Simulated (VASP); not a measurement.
OSZICAR of a VASP run on BrGe$_{32}$H$_{8}$:

### OSZICAR
```
       N       E                     dE             d eps       ncg     rms          rms(c)
DAV:   1    -0.167819572415E+03   -0.16782E+03   -0.20237E-05  4478   0.228E-02    0.517E-03
DAV:   2    -0.167819568067E+03    0.43480E-05   -0.32892E-05  3992   0.343E-02    0.405E-03
DAV:   3    -0.167819565479E+03    0.25882E-05   -0.44955E-06  3288   0.146E-02    0.144E-03
DAV:   4    -0.167819565662E+03   -0.18311E-06   -0.19568E-06  2928   0.360E-03
   1 F= -.16781957E+03 E0= -.16781809E+03  d E =-.295047E-02  mag=     1.0000
```

Task: Which electronic solver shows in the log?

Result: It is blocked Davidson (ALGO = Normal, or the opening steps of other solvers). The INCAR had ALGO = Normal.

Task: How was spin treated?

Result: Collinear spin (ISPIN = 2): the summary line carries one mag value, 1.00 μB in the cell.

Task: Can the final energy be trusted as converged?

Result: Self-consistency was reached. It stopped with EDIFF = 1E-6, NELM = 100 (PBE GGA, plane waves, VASP's PBE PAW potentials (set 64)). This is a single point at fixed atoms, not a relaxation, and the geometry is not fully relaxed: the largest force is 0.11 eV/Å.

The cell is a thin slab with vacuum, built from Ge (diamond). The total moment is imposed (NUPDOWN), so this need not be the lowest spin state.
